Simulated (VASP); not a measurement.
# ScRhN2 (alpha-NaFeO2 type (invented)) (R-3m) in VASP: notebook, part 2 of 2

VASP 6.6.1.

## (3) Single point, PBEsol

This run uses another cell than the first one, of 10.02 Å³/atom.

The input, INCAR:

```
SYSTEM = ScRhN2
PREC = Accurate ; ENCUT = 520
EDIFF = 1E-7 ; ISMEAR = 0
SIGMA = 0.01 ; LREAL = .False.
LASPH = .True. ; NELM = 100
ALGO = Normal ; ISIF = 2
LWAVE = .False. ; LCHARG = .True.
GGA = PS ; LELF = .True.
LVHAR = .True. ; NBANDS = 26
```

The input, KPOINTS:

```
Automatic mesh
0
Gamma
  15 15 15
  0 0 0
```

The input, POSCAR:

```
ScRhN2
1.0
    1.5938457753      0.9202072874      4.5544962148
   -1.5938457753      0.9202072874      4.5544962148
    0.0000000000     -1.8404145748      4.5544962147
Sc Rh N
1 1 2
Direct
    1.0000000000      0.0000000000      0.0000000000
    0.5000000000      0.5000000000      0.5000000000
    0.2436385682      0.2436385682      0.2436385682
    0.7563614318      0.7563614318      0.7563614318
```

Potentials or basis: VASP PAW PBE potentials, release 64 (Sc_sv, Rh_pv, N).

The run is started by

```sh
> cat potpaw_PBE.64/Sc_sv/POTCAR potpaw_PBE.64/Rh_pv/POTCAR potpaw_PBE.64/N/POTCAR > POTCAR
> mpirun -np 1 vasp_std > vasp.out
```

OUTCAR:

```text
SYSTEM = ScRhN2
   PREC = Accurate
   ENCUT = 520
   EDIFF = 1E-7
   ISMEAR = 0
   LREAL = .False.
   LASPH = .True.
   NELM = 100
   ISIF = 2
   GGA = PS

 ion  position               nearest neighbor table
   1  0.000  0.000  0.000-   4 2.21   3 2.21   4 2.21   4 2.21   3 2.21   3 2.21   2 2.93   2 2.93
                             2 2.93   2 2.93   2 2.93   2 2.93
   2  0.500  0.500  0.500-   3 2.12   4 2.12   3 2.12   3 2.12   4 2.12   4 2.12   1 2.93   1 2.93
                             1 2.93   1 2.93   1 2.93   1 2.93
   3  0.244  0.244  0.244-   2 2.12   2 2.12   2 2.12   1 2.21   1 2.21   1 2.21
   4  0.756  0.756  0.756-   2 2.12   2 2.12   2 2.12   1 2.21   1 2.21   1 2.21

  LATTYP: Found a trigonal (rhomboedric) cell.
 ALAT       =     4.9122867972
 COS(alpha) =     0.7894500427

  Lattice vectors:

 A1 = (   1.5938457753,   0.9202072874,   4.5544962148)
 A2 = (  -1.5938457753,   0.9202072874,   4.5544962148)
 A3 = (   0.0000000000,  -1.8404145748,   4.5544962147)

Analysis of symmetry for initial positions (statically):
=====================================================================
 Subroutine PRICEL returns:
 Original cell was already a primitive cell.

 Routine SETGRP: Setting up the symmetry group for a
 trigonal (rhombohedral) supercell.

 Subroutine GETGRP returns: Found 12 space group operations
 (whereof 12 operations were pure point group operations)
 out of a pool of 12 trial point group operations.

The static configuration has the point symmetry D_3d.

Analysis of symmetry for dynamics (positions and initial velocities):
=====================================================================
 Subroutine PRICEL returns:
 Original cell was already a primitive cell.

 Routine SETGRP: Setting up the symmetry group for a
 trigonal (rhombohedral) supercell.

 Subroutine GETGRP returns: Found 12 space group operations
 (whereof 12 operations were pure point group operations)
 out of a pool of 12 trial point group operations.

[... 124 lines left out ...]
     AMIX_MAG =   1.60;   BMIX_MAG =  1.00
  volume/ion in A,a.u.               =      10.02        67.62
  Fermi-wavevector in a.u.,A,eV,Ry     =   1.579554  2.984924 33.946411  2.494991
  Thomas-Fermi vector in A             =   2.679916
   LORBIT       =      0    0 simple, 1 ext, 2 COOP (PROOUT), +10 PAW based schemes
   GGA     = PS    functional components
   LHFCALC =     F    Hartree Fock is set to
   AEXX    =    0.0000 exact exchange contribution
   IVDW    =     0    specifies the selected vdW correction
   LEPSILON=     F    determine dielectric tensor
   LRPA    =     F    only Hartree local field effects (RPA)
 non-spin polarized calculation
 Gauss-broadening in eV      SIGMA  =   0.01
  energy-cutoff  :      520.00
  volume of cell :       40.08
 maximum number of plane-waves:      1098
 NGX is ok and might be reduce to    40
   NGX = 19   NGY = 19   NGZ = 19

 number of electron      36.0000001 magnetization

 Free energy of the ion-electron system (eV)
  ---------------------------------------------------
  ext. energy  EPLUGINS =         0.00000000
  ---------------------------------------------------
  free energy    TOTEN  =       -35.47620532 eV

  energy without entropy =      -35.47620532  energy(sigma->0) =      -35.47620532

 E-fermi :   9.2466     XC(G=0): -13.3659

 val. band max:        9.1293947269   @ k =   0.4667   0.2667   0.2667
 cond. band min:       9.6549696984   @ k =   0.0000   0.0000   0.0000
 fundamental gap:      0.5255749715
 Fermi energy:         9.2466263304

 k-point     1 :       0.0000    0.0000    0.0000
  band No.  band energies     occupation
      1     -39.6616      2.00000
      2     -37.8805      2.00000
      3     -37.8270      2.00000
      4     -37.8270      2.00000
      5     -18.6267      2.00000
      6     -18.1870      2.00000
[... 685 lines left out ...]
     25      15.2355      0.00000
     26      16.0770      0.00000

 [... further k-points ...]

------------------------ aborting loop because EDIFF is reached ----------------------------------------

  FORCE on cell =-STRESS in cart. coord.  units (eV):
  Direction    XX          YY          ZZ          XY          YZ          ZX
  --------------------------------------------------------------------------------------
  -------------------------------------------------------------------------------------
  Total        0.1541821      0.1541821      0.1605655      0.0000000      0.0000000      0.0000000
  in kB        6.1634069      6.1634069      6.4185839      0.0000000      0.0000000      0.0000000
  external PRESSURE =       6.2484659 kB  Pullay stress =       0.0000000 kB

 VOLUME and BASIS-vectors are now :
 -----------------------------------------------------------------------------
  energy-cutoff  :      520.00
  volume of cell :       40.08
      direct lattice vectors                 reciprocal lattice vectors
     1.593845775  0.920207287  4.554496215     0.313706638  0.181118612  0.073187751
    -1.593845775  0.920207287  4.554496215    -0.313706638  0.181118612  0.073187751
     0.000000000 -1.840414575  4.554496215     0.000000000 -0.362237224  0.073187751

 POSITION                                       TOTAL-FORCE (eV/Angst)
 -----------------------------------------------------------------------------------
      0.00000      0.00000      0.00000         0.000000     -0.000000     -0.000000
      0.00000      0.00000      6.83174         0.000000      0.000000     -0.000000
      0.00000      0.00000      3.32895         0.000000     -0.000000     -0.061694
      0.00000      0.00000     10.33454         0.000000     -0.000000      0.061694
 -----------------------------------------------------------------------------------
    total drift:                                0.000000      0.000000      0.000000

  FREE ENERGIE OF THE ION-ELECTRON SYSTEM (eV)
  ---------------------------------------------------
  free  energy   TOTEN  =       -35.4762053186 eV

  energy  without entropy=      -35.4762053186  energy(sigma->0) =      -35.47620532
```

stdout:

```text
POSCAR found type information on POSCAR ScRhN
 POSCAR found :  3 types and       4 ions
 scaLAPACK will be used
 -----------------------------------------------------------------------------
|                                                                             |
|                                                                             |
|     You enforced a specific xc type in the INCAR file but a different       |
|     I HOPE YOU KNOW WHAT YOU ARE DOING!                                     |
|                                                                             |
 -----------------------------------------------------------------------------

 LDA part: xc-table for (Slater+PW92), standard interpolation
 POSCAR, INCAR and KPOINTS ok, starting setup
 FFT: planning ... GRIDC
 FFT: planning ... GRID_SOFT
 FFT: planning ... GRID
 WAVECAR not read
 entering main loop
```

Wall time 12 min (1 thread of Intel Xeon Platinum 8259CL at 2.50GHz (Skylake/Cascade Lake), shared host); peak memory 0.52 GiB.

What came out:

```
Free energy            : -35.4762 eV
Pressure               : 0.6 GPa
Largest force          : 0.062 eV/Å
Band gap on the k mesh : 0.53 eV (least direct gap 0.73 eV)
```

Forces on the atoms (eV/Å):
```
Sc   0.000  0.000  0.000
Rh   0.000  0.000  0.000
N    0.000  0.000 -0.062
N    0.000  0.000  0.062
```

Caveat: the PAW data sets were made with another functional, which shifts forces and pressure a little.

The gap in the log of VASP goes by the Fermi energy; the results here count the filled bands.